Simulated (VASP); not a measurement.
**ZrB under changes of volume**

One of the cells (14.390 Å³/atom); the others are scaled copies at fixed shape and fractional positions:

```xyz
2
Lattice="0.0000 2.4323 2.4323 2.4323 0.0000 2.4323 2.4323 2.4323 0.0000" Properties=species:S:1:pos:R:3 pbc="T T T"
Zr    0.0000    0.0000    0.0000
B     2.4323    2.4323    2.4323
```

* Program: VASP 6.6.1
* Functional: PBEsol
* Potentials or basis: VASP PAW PBE potentials, release 64 (Zr_sv, B)
* Cutoff: 520 eV
* k mesh: 8 × 8 × 8
* Occupations: fermi-dirac, width 0.05 eV
* Spin: no spin polarisation

```tsv
volume (Å³/atom)	energy over the lowest point (meV/atom)	pressure (GPa)
13.814	?	?
14.102	3.45	3.6
14.390	0.00	0.0
14.678	2.67	-3.2
14.966	10.90	-6.1
```

Q: What does the run at 13.814 Å³/atom give?

A: Energy over the lowest point 13.64 meV/atom; pressure 7.6 GPa.

Worked out: A Birch-Murnaghan fit of order 2 (a polynomial in V^(-2/3)) to the other rows has its minimum at 14.40 Å³/atom with B0 = V·E''(V) = 170 GPa. It gives 13.68 meV/atom at 13.814 Å³/atom, against the run's 13.64, and -dE/dV = 7.7 GPa, against 7.6.

Energies are extrapolated to zero smearing.

Caveats: the PAW data sets were made with another functional, which shifts forces and pressure a little.

Run times: 5 timed runs behind this (PBEsol equation of state; inputs of 2 atoms) took 9.5 to 13 s of wall time each (median 11 s), on one MPI rank of Intel Xeon Platinum 8259CL (Skylake/Cascade Lake). Launch command: `mpirun -np 1 vasp_std > vasp.out`. The hosts were shared with other jobs, which can slow a run.
